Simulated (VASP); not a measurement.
Calculation: MS2 meta-GGA, VASP's PBE PAW potentials (set 64) (plane waves; VASP).

A VASP calculation is set up with these files.

File KPOINTS:
```
Automatic mesh
0
Gamma
14 14 14
0 0 0
```

INCAR:
```
ALGO = Normal
EDIFF = 1E-7
ENCUT = 520
ISIF = 2
ISMEAR = 1
LASPH = .True.
LCHARG = .False.
LMAXMIX = 4
LMIXTAU = .True.
LREAL = .False.
LWAVE = .False.
METAGGA = MS2
NELM = 100
PREC = Accurate
SIGMA = 0.1
SYSTEM = NbN
```

POSCAR:
```
NbN
1
    0.0000000000     2.1760896658     2.1760896658
    2.1760896658     0.0000000000     2.1760896658
    2.1760896658     2.1760896658     0.0000000000
Nb N
1 1
Direct
  0.0000000000   0.0000000000   0.0000000000
  0.5000000000   0.5000000000   0.5000000000
```

POTCAR, in this order: Nb_sv N (PBE.64 set). Program: vasp_std.

What VASP printed:

File OUTCAR:
```
 ion  position               nearest neighbor table
   1  0.000  0.000  0.000-   2 2.18   2 2.18   2 2.18   2 2.18   2 2.18   2 2.18
   2  0.500  0.500  0.500-   1 2.18   1 2.18   1 2.18   1 2.18   1 2.18   1 2.18
  LATTYP: Found a face centered cubic cell.
 ALAT       =     4.3521793316
 Subroutine PRICEL returns:
 Original cell was already a primitive cell.
 Subroutine GETGRP returns: Found 48 space group operations
The static configuration has the point symmetry O_h .
The dynamic configuration has the point symmetry O_h .
 Subroutine INISYM returns: Found 48 space group operations
 Subroutine IBZKPT returns following result:
 Found    104 irreducible k-points:

 Following reciprocal coordinates:
            Coordinates               Weight
  0.000000  0.000000  0.000000      1.000000
  0.071429  0.000000  0.000000      8.000000
  0.142857  0.000000  0.000000      8.000000
  0.214286  0.000000  0.000000      8.000000
  0.285714  0.000000  0.000000      8.000000
  0.357143  0.000000  0.000000      8.000000
  0.428571  0.000000  0.000000      8.000000
  0.500000  0.000000  0.000000      4.000000
  0.071429  0.071429  0.000000      6.000000
  0.142857  0.071429  0.000000     24.000000
  0.214286  0.071429  0.000000     24.000000
  0.285714  0.071429  0.000000     24.000000
  0.357143  0.071429  0.000000     24.000000
  0.428571  0.071429  0.000000     24.000000
  0.500000  0.071429  0.000000     24.000000
 -0.428571  0.071429  0.000000     24.000000
 -0.357143  0.071429  0.000000     24.000000
 -0.285714  0.071429  0.000000     24.000000
 -0.214286  0.071429  0.000000     24.000000
 -0.142857  0.071429  0.000000     24.000000
 -0.071429  0.071429  0.000000     12.000000
  0.142857  0.142857  0.000000      6.000000
  0.214286  0.142857  0.000000     24.000000
  0.285714  0.142857  0.000000     24.000000
...
```

### OSZICAR
```
       N       E                     dE             d eps       ncg     rms          rms(c)
DAV:   1     0.129750920910E+03    0.12975E+03   -0.97954E+03  2704   0.138E+03
DAV:   2    -0.481166221172E+02   -0.17787E+03   -0.17143E+03  3289   0.488E+02
DAV:   3    -0.601201341903E+02   -0.12004E+02   -0.11476E+02  4613   0.984E+01
DAV:   4    -0.608720654244E+02   -0.75193E+00   -0.63991E+00  3651   0.188E+01
DAV:   5    -0.609576161049E+02   -0.85551E-01   -0.81825E-01  3994   0.485E+00    0.314E+01
DAV:   6    -0.182992051035E+02    0.42658E+02   -0.11025E+02  3699   0.798E+01    0.792E+00
DAV:   7    -0.247613703524E+02   -0.64622E+01   -0.23512E+01  3800   0.376E+01    0.987E+00
DAV:   8    -0.267414795648E+02   -0.19801E+01   -0.10135E+00  3349   0.115E+01    0.110E+01
DAV:   9    -0.222809547809E+02    0.44605E+01   -0.80489E+00  4347   0.233E+01    0.428E+00
DAV:  10    -0.213143963130E+02    0.96656E+00   -0.18565E+00  3809   0.170E+01    0.117E+00
DAV:  11    -0.222324195100E+02   -0.91802E+00   -0.50563E-01  3088   0.101E+01    0.520E-01
DAV:  12    -0.222813641382E+02   -0.48945E-01   -0.66880E-02  3519   0.410E+00    0.491E-01
DAV:  13    -0.222664877393E+02    0.14876E-01   -0.51723E-02  4749   0.300E+00    0.213E-01
DAV:  14    -0.222664481024E+02    0.39637E-04   -0.16831E-03  3095   0.512E-01    0.103E-01
DAV:  15    -0.222666295389E+02   -0.18144E-03   -0.92567E-04  5037   0.291E-01    0.435E-02
DAV:  16    -0.222667483642E+02   -0.11883E-03   -0.11398E-04  3313   0.123E-01    0.652E-02
DAV:  17    -0.222667406355E+02    0.77287E-05   -0.19771E-05  4866   0.404E-02    0.580E-02
DAV:  18    -0.222667332811E+02    0.73544E-05   -0.11027E-04  4442   0.985E-02    0.599E-03
DAV:  19    -0.222667372605E+02   -0.39794E-05   -0.53269E-06  3522   0.256E-02    0.913E-03
DAV:  20    -0.222667370929E+02    0.16762E-06   -0.21514E-06  2931   0.219E-02    0.503E-03
DAV:  21    -0.222667388458E+02   -0.17529E-05   -0.20058E-07  2852   0.541E-03    0.390E-03
DAV:  22    -0.222667389086E+02   -0.62784E-07   -0.64827E-08  1565   0.328E-03
   1 F= -.22266739E+02 E0= -.22266615E+02  d E =-.371306E-03
```

**OUTCAR**
```
------------------------ aborting loop because EDIFF is reached ----------------------------------------
  FORCE on cell =-STRESS in cart. coord.  units (eV):
  Direction    XX          YY          ZZ          XY          YZ          ZX
  --------------------------------------------------------------------------------------
  Total        1.3933548      1.3933548      1.3933548      0.0000000      0.0000000      0.0000000
  in kB      108.3208198    108.3208198    108.3208198      0.0000000      0.0000000      0.0000000
  external PRESSURE =     108.3208198 kB  Pullay stress =       0.0000000 kB
  volume of cell :       20.61
      direct lattice vectors                 reciprocal lattice vectors
     0.000000000  2.176089666  2.176089666    -0.229769944  0.229769944  0.229769944
     2.176089666  0.000000000  2.176089666     0.229769944 -0.229769944  0.229769944
     2.176089666  2.176089666  0.000000000     0.229769944  0.229769944 -0.229769944
 POSITION                                       TOTAL-FORCE (eV/Angst)
 -----------------------------------------------------------------------------------
      0.00000      0.00000      0.00000         0.000000      0.000000      0.000000
      2.17609      2.17609      2.17609         0.000000      0.000000      0.000000
 -----------------------------------------------------------------------------------
    total drift:                                0.000000     -0.000000     -0.000000
  FREE ENERGIE OF THE ION-ELECTRON SYSTEM (eV)
  ---------------------------------------------------
  free  energy   TOTEN  =       -22.2667389086 eV

  energy  without entropy=      -22.2663676028  energy(sigma->0) =      -22.26661514
```
(Selected blocks of OUTCAR.)

The compound is NbN in the rock salt structure, the cubic δ form, which competes with hexagonal ones. This cell is one point of a volume scan, at 0.97 of the reference volume. VASP warned that the highest band is occupied, so more bands are needed.
